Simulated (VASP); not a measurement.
OSZICAR of a VASP run on MgS (atoms displaced from the rock-salt structure):

OSZICAR:
```
       N       E                     dE             d eps       ncg     rms          rms(c)
DAV:   1     0.119491458126E+02    0.11949E+02   -0.28725E+03  1136   0.508E+02
DAV:   2    -0.896296677518E+01   -0.20912E+02   -0.19998E+02  1480   0.873E+01
DAV:   3    -0.942987707815E+01   -0.46691E+00   -0.46691E+00  1136   0.173E+01
DAV:   4    -0.943175601995E+01   -0.18789E-02   -0.18789E-02  1664   0.120E+00
DAV:   5    -0.943175671493E+01   -0.69497E-06   -0.69494E-06  1224   0.209E-02    0.416E+00
DAV:   6    -0.910235464812E+01    0.32940E+00   -0.83070E-01  1088   0.445E+00    0.317E+00
DAV:   7    -0.906002338407E+01    0.42331E-01   -0.20377E-01  1216   0.233E+00    0.195E+00
DAV:   8    -0.905744927965E+01    0.25741E-02   -0.85242E-03  1144   0.735E-01    0.629E-01
DAV:   9    -0.905736612777E+01    0.83152E-04   -0.29050E-04  1168   0.132E-01    0.243E-01
DAV:  10    -0.905736975783E+01   -0.36301E-05   -0.42585E-05  1376   0.401E-02    0.538E-02
DAV:  11    -0.905737148455E+01   -0.17267E-05   -0.92819E-07  1088   0.788E-03    0.149E-02
DAV:  12    -0.905737134593E+01    0.13863E-06   -0.58498E-08   592   0.146E-03
   1 F= -.90573713E+01 E0= -.90573713E+01  d E =-.145810E-10
```

Question: Which electronic solver shows in the log?

Answer: It is blocked Davidson (ALGO = Normal, or the opening steps of other solvers). The INCAR had ALGO = Normal.

Question: Can the final energy be trusted as converged?

Answer: Self-consistency was reached. It stopped with EDIFF = 1E-6, NELM = 100 (PBEsol GGA, plane waves, VASP's PBE PAW potentials (set 64)).

The structure is a typed MgS crystal. The cell was not relaxed at this level, atoms are displaced from their ideal sites. The run is one of a series of settings (KPOINTS 5×5×5 Γ-centred mesh against the base run), some of them coarse on purpose.
